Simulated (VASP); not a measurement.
Li2H, 6 atoms in the cell. It takes space group P4/mmm (No. 123, tetragonal). The conventional cell has a = 2.843 Å, b = 2.843 Å, c = 4.239 Å, α = 90.00°, β = 90.00°, γ = 90.00°. Li (site symmetry 4/mmm) has 4 H at 2.01 Å as nearest neighbours. Around Li (site symmetry 4/mmm) lie 2 H at 2.12 Å. H (site symmetry 4/mmm) is surrounded by 6 Li at 2.01 to 2.12 Å. The cell was built by a generator and needn't be a form met in nature. The cell isn't the ideal one: species swapped into the Mn2As type (P4/nmm, No. 129).

- Program: VASP 6.6.1
- Task: single point
- Functional: PBE
- Potentials or basis: VASP PAW PBE potentials, release 64 (Li_sv, H)
- Cutoff: 520 eV
- k mesh: 6 × 6 × 4
- Occupations: gaussian, width 0.1 eV
- Spin: no spin polarisation
- Dipole correction: no
- Further INCAR settings: ALGO = Normal; EDIFF = 1e-07; NBANDS = 16

Potentials or basis: VASP PAW PBE potentials, release 64 (Li_sv, H).

Run with:

```sh
$ cat potpaw_PBE.64/Li_sv/POTCAR potpaw_PBE.64/H/POTCAR > POTCAR
$ mpirun -np 1 vasp_std > vasp.out
```

Hardware: 1 thread of Intel(R) Xeon(R) 6975P-C (Granite Rapids), on a shared host.

Problem. How long does it take, and how much memory?

Solution. It took 17 s on 1 thread of Intel(R) Xeon(R) 6975P-C (Granite Rapids) (shared host), peak memory 0.17 GiB. Counts: scf iterations 15, k points 30.
